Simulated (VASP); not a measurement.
Calculation: PBEsol GGA, VASP's PBE PAW potentials (set 64) (plane waves; VASP).

Input for VASP

**KPOINTS**
```
K-points
0
gamma
  8 8 8
```

**INCAR**
```
SYSTEM=AlSb
PREC=Accurate; ENCUT=480; LREAL=F
LASPH=T
EDIFF=1E-7; NELM=100; ALGO=Normal
LMAXMIX=4
ISMEAR=0; SIGMA=0.05
GGA=PS
IBRION=2; NSW=40; ISIF=3
EDIFFG=-0.01; PSTRESS=100
LWAVE=F; LCHARG=F
```

### POSCAR
```
AlSb
1
    0.0000000000     2.9466850722     2.9466850722
    2.9466850722    -0.0000000000     2.9466850722
    2.9466850722     2.9466850722     0.0000000000
Al Sb
1 1
Direct
  0.0000000000   0.0000000000   0.0000000000
  0.2500000000   0.2500000000   0.2500000000
```

POTCAR, in this order: Al Sb (PBE.64 set). Program: vasp_std.

**Question.** What will the output report for the number of irreducible k-points (NKPTS), number of bands (NBANDS), largest plane-wave count, number of space-group operations, FFT grid (NGX, NGY, NGZ)?

**Answer.** 
```
Item                                           Value
--------------------------------------  ------------
number of irreducible k-points (NKPTS)            29
number of bands (NBANDS)                           8
largest plane-wave count                        1243
number of space-group operations                  24
FFT grid (NGX, NGY, NGZ)                30 × 30 × 30
```

The compound is AlSb in the zinc blende structure. It was relaxed first under an external pressure of 10 GPa.
